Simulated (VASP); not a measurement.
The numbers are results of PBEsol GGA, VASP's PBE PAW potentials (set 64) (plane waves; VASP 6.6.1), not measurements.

VASP input:

### INCAR
```
SYSTEM = Cd
PREC = Accurate; ENCUT = 520; LREAL = .False.
LASPH = .True.; ICHARG = 11
EDIFF = 1E-7; NELM = 100; ALGO = Normal
LMAXMIX = 4
ISMEAR = 0; SIGMA = 0.05
GGA = PS
LWAVE = .False.; LCHARG = .False.; LORBIT = 11
```

**POSCAR**
```
Cd
1
    1.4839225509    -2.5702295457     0.0000000000
    1.4839225509     2.5702295457     0.0000000000
    0.0000000000     0.0000000000     5.5038198786
Cd
2
Direct
  0.3333330000   0.6666670000   0.2500000000
  0.6666670000   0.3333330000   0.7500000000
```

KPOINTS:
```
k-points along high-symmetry lines
10
Line-mode
Reciprocal
  0.000000   0.000000   0.000000 ! GAMMA
 -0.000000   0.500000   0.000000 ! M

 -0.000000   0.500000   0.000000 ! M
 -0.333333   0.666667   0.000000 ! K

 -0.333333   0.666667   0.000000 ! K
  0.000000   0.000000   0.000000 ! GAMMA

  0.000000   0.000000   0.000000 ! GAMMA
  0.000000   0.000000   0.500000 ! A

  0.000000   0.000000   0.500000 ! A
 -0.000000   0.500000   0.500000 ! L

 -0.000000   0.500000   0.500000 ! L
 -0.333333   0.666667   0.500000 ! H

 -0.333333   0.666667   0.500000 ! H
  0.000000   0.000000   0.500000 ! A

 -0.000000   0.500000   0.500000 ! L
 -0.000000   0.500000   0.000000 ! M

 -0.333333   0.666667   0.500000 ! H
 -0.333333   0.666667   0.000000 ! K
```

POTCAR, in this order: Cd (PBE.64 set). Program: vasp_std. Read from the step before: CHGCAR.

What VASP printed:

### OSZICAR
```
       N       E                     dE             d eps       ncg     rms          rms(c)
DAV:   1     0.166335027438E+03    0.16634E+03   -0.13577E+04  2880   0.152E+03
DAV:   2     0.189816575370E+01   -0.16444E+03   -0.16077E+03  3000   0.374E+02
DAV:   3    -0.142234652215E+01   -0.33205E+01   -0.33139E+01  3520   0.632E+01
DAV:   4    -0.142596621041E+01   -0.36197E-02   -0.36196E-02  3424   0.188E+00
DAV:   5    -0.142597713119E+01   -0.10921E-04   -0.10921E-04  3488   0.944E-02
DAV:   6    -0.142597718619E+01   -0.55006E-07   -0.54796E-07  3496   0.590E-03
   1 F= -.14259772E+01 E0= -.14241700E+01  d E =-.361444E-02
```

OUTCAR:
```
 val. band max:        3.0912918617   @ k =  -0.0370   0.5185   0.5000

 cond. band min:       3.1320708080   @ k =   0.0000   0.5000   0.4444



 k-point     1 :       0.0000    0.0000    0.0000
  band No.  band energies     occupation
      1      -6.9433      2.00000
      2      -6.6345      2.00000
      3      -6.2566      2.00000
      4      -6.2566      2.00000
      5      -6.1965      2.00000
      6      -6.1965      2.00000
      7      -6.0977      2.00000
      8      -5.7337      2.00000
      9      -5.7337      2.00000
     10      -5.4400      2.00000
     11      -5.4400      2.00000
     12      -0.1495      2.00000
     13       0.1605      2.00000
     14      14.1519      0.00000
     15      17.4161      0.00000
     16      17.8581      0.00000

 k-point     2 :       0.0000    0.0556    0.0000
  band No.  band energies     occupation
      1      -6.9095      2.00000
      2      -6.5977      2.00000
      3      -6.2704      2.00000
      4      -6.2269      2.00000
      5      -6.2094      2.00000
      6      -6.1680      2.00000
      7      -6.0350      2.00000
      8      -5.7577      2.00000
      9      -5.7448      2.00000
     10      -5.4860      2.00000
     11      -5.4387      2.00000
     12      -0.0219      2.00000
     13       0.2035      2.00000
     14      14.2557      0.00000
     15      16.2820      0.00000
     16      17.1509      0.00000

 k-point     3 :       0.0000    0.1111    0.0000
  band No.  band energies     occupation
      1      -6.8224      2.00000
      2      -6.5241      2.00000
      3      -6.3038      2.00000
      4      -6.2343      2.00000
      5      -6.1406      2.00000
      6      -6.0852      2.00000
      7      -5.8336      2.00000
      8      -5.8198      2.00000
      9      -5.7756      2.00000
     10      -5.6015      2.00000
     11      -5.4364      2.00000
     12       0.3378      2.00000
     13       0.3444      2.00000
     14      14.1751      0.00000
...
```

The density is held fixed in this step, so its total energy and stress have no physical meaning.

The crystal is Cd in the hcp structure, a metal: the band edges printed above are only the highest filled and lowest empty levels at the sampled k-points, and their difference is no band gap. It was relaxed first.
